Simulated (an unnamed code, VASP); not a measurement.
**HfCl4F: VASP beside the unnamed code**

The input INCAR:

```
PREC = Accurate
ENCUT = 600
EDIFF = 1E-7
ISMEAR = 0
SIGMA = 0.1
LREAL = F
LASPH = T
NELM = 100
ALGO = Normal
ISIF = 3
LWAVE = F
LCHARG = F
GGA = PE
IBRION = 2
NSW = 90
EDIFFG = -0.04
```

File KPOINTS:

```
Automatic mesh
0
Gamma
  4 4 4
```

File POSCAR:

```
HfCl4F
1.0
    0.0000000000      4.0897342100      4.0897342100
    4.0897342100      0.0000000000      4.0897342100
    4.0897342100      4.0897342100      0.0000000000
Hf Cl F
1 4 1
Direct
    0.2500000000      0.2500000000      0.2500000000
    0.8761717800      0.3714846700      0.8761717800
    0.8761717800      0.8761717800      0.3714846700
    0.8761717800      0.8761717800      0.8761717800
    0.3714846700      0.8761717800      0.8761717800
    0.5000000000      0.5000000000      0.5000000000
```

Input for the unnamed code:

```yaml
crystal:
  lattice:
    - [0.0, 4.08973421, 4.08973421]
    - [4.08973421, 0.0, 4.08973421]
    - [4.08973421, 4.08973421, 0.0]
  atoms:
    - { symbol: Hf, position: [0.25, 0.25, 0.25] }
    - { symbol: Cl, position: [0.87617178, 0.37148467, 0.87617178] }
    - { symbol: Cl, position: [0.87617178, 0.87617178, 0.37148467] }
    - { symbol: Cl, position: [0.87617178, 0.87617178, 0.87617178] }
    - { symbol: Cl, position: [0.37148467, 0.87617178, 0.87617178] }
    - { symbol: F, position: [0.5, 0.5, 0.5] }
basis:
  ecutwfc: 420
kpoints:
  mp_grid: { grid: [4, 4, 4] }
hamiltonian:
  xc: pbe
scf:
  occupations: { method: gaussian, width: 0.1 }
  lower_state_search: "off"
output:
  forces: true
  stress: true
  eigenvalues: true
relax:
  adjacent_minimum: "off"
  f_tol: 0.04
  max_steps: 70
  cell: { stress_tol: 0.4 }
```

Change from the starting cell: species swapped into the DyCdNi4 type (F-43m, No. 216).

Alike in both runs: task relaxation of cell and atoms; functional PBE; k mesh 4 × 4 × 4; occupations gaussian, width 0.1 eV; no spin polarisation.

```csv
,VASP,unnamed code
version,VASP 6.6.1,unnamed code
potentials or method,"VASP PAW PBE potentials, release 64 (Hf_pv, Cl, F)","scalar-relativistic, plane waves, PAW"
plane-wave cutoff (eV),600,420
valence electrons in the cell,45,61
```

The unnamed code gave:

| Quantity | Value |
| --- | --- |
| gap on the k mesh at the Fermi level, each at its own relaxed structure (eV) | none |
| relaxed volume (Å³/atom) | 19.20 |
| relaxed cell length with the largest relative difference (Å) | 5.462 |
| energy change over the relaxation (meV/atom) | -92 |

Task: Which values does VASP return?

Result: gap on the k mesh at the Fermi level, each at its own relaxed structure (eV): none; relaxed volume (Å³/atom): 19.03; relaxed cell length with the largest relative difference (Å): 5.446; energy change over the relaxation (meV/atom): -98.

A gap of «none» marks a metal or a gap that the smearing closes. The two sets of potentials don't hold the same shells in valence.

Caveats: the volume moved by over 15 % (VASP); an odd number of electrons without spin polarisation forces a metal; a magnetic or distorted state may lie lower. Spin-orbit coupling is left out, which matters for the levels of Hf.

Cost of the runs:

- unnamed code: 18 s of wall time on 1 thread of an Intel Xeon Platinum 8259CL (Skylake/Cascade Lake), started by `dft run input.yaml --threads 1 --pin off --max-ram 2560MiB --backend cpu --events-out ev --progress --plain --runs-dir out`.

Each run was timed once on a shared host, so it is rough. The unnamed code's time covers its whole relaxation, of 5 steps. The unnamed code was a development build. These times show the scale of the cost.
